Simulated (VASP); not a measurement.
Level of theory: PBEsol GGA, VASP's PBE PAW potentials (set 64) (plane waves; VASP).

VASP input:

INCAR:
```
SYSTEM  =  MoIr
PREC  =  Accurate; ENCUT  =  400; LREAL  =  .False.
LASPH  =  .True.
EDIFF  =  1E-6; NELM  =  100; ALGO  =  Normal
LMAXMIX  =  6
ISMEAR  =  1; SIGMA  =  0.1
GGA  =  PS
IBRION  =  2; NSW  =  60; ISIF  =  3
EDIFFG  =  -0.02
LWAVE  =  .False.; LCHARG  =  .False.
```

**KPOINTS**
```
Automatic mesh
0
Gamma
6 10 6
0 0 0
```

File POSCAR:
```
MoIr
1.0
  4.4095396549   0.0000000000   0.0000000000
  0.0000000000   2.7510852550   0.0000000000
  0.0000000000   0.0000000000   4.7880997202
Mo Ir
2 2
Direct
  0.2500000000   0.0000000000   0.8288700108
  0.7500000000   0.0000000000   0.1711299892
  0.2500000000   0.5000000000   0.3238134385
  0.7500000000   0.5000000000   0.6761865615
```

POTCAR, in this order: Mo_sv Ir (PBE.64 set). Program: vasp_std.

Unless said otherwise, spin-orbit coupling is left out, though it shifts the bands of the heavy elements here.

Task: Predict the energy per atom (σ→0), volume per atom, band gap (on the k-mesh).

Result: 
| Quantity | Value |
|---|---|
| energy per atom (σ→0) | -11.141 eV/atom |
| band gap (on the k-mesh) | none (metal, semimetal or under 0.01 eV) |
| volume per atom | 14.53 Å^3/atom |

OSZICAR:
```
...
   3 F= -.44565518E+02 E0= -.44565520E+02  d E =-.126706E-03
       N       E                     dE             d eps       ncg     rms          rms(c)
DAV:   1    -0.445656044659E+02   -0.86189E-04   -0.62282E-02  5199   0.208E+00    0.113E-01
DAV:   2    -0.445656340321E+02   -0.29566E-04   -0.21569E-03  5657   0.419E-01    0.373E-02
DAV:   3    -0.445656157275E+02    0.18305E-04   -0.18374E-04  7548   0.989E-02    0.205E-02
DAV:   4    -0.445656087874E+02    0.69401E-05   -0.60160E-05  7385   0.554E-02    0.144E-02
DAV:   5    -0.445656082433E+02    0.54406E-06   -0.51038E-06  5524   0.180E-02
   4 F= -.44565608E+02 E0= -.44565645E+02  d E =-.901215E-04
```

The structure comes from a computed database's MoIr entry (Pmma); how it stands against other phases isn't given here. This run relaxes it. Symmetry was kept, so distortions that lower it aren't found. The start is the result of an earlier pass.
